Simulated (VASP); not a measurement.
Input:

```xyz
2
Lattice="0.0000 1.9330 1.9330 1.9330 0.0000 1.9330 1.9330 1.9330 0.0000" Properties=species:S:1:pos:R:3 pbc="T T T"
Li     0.0000     0.0000     0.0000
F      1.9330     1.9330     1.9330
```

Level of theory: LDA (Ceperley-Alder, Perdew-Zunger), VASP's LDA PAW potentials (set 64) (plane waves; VASP 6.6.1). Run with 520 eV cut-off, 12×12×12 Γ-centred mesh, Gaussian smearing of 0.050 eV, potentials Li_sv F.

The job: LiF (rock salt), 2 atoms, LDA, static run, 520 eV, 12×12×12 Γ-centred mesh. Roughly how much core time does it take on a busy server core?

About 20 core-seconds (one run on a shared machine, a rough figure). It had 72 irreducible k-points, 9 bands, up to 399 plane waves and 12 electronic steps.

The compound is LiF in the rock salt structure. This cell is one point of a volume scan, at 0.97 of the reference volume.
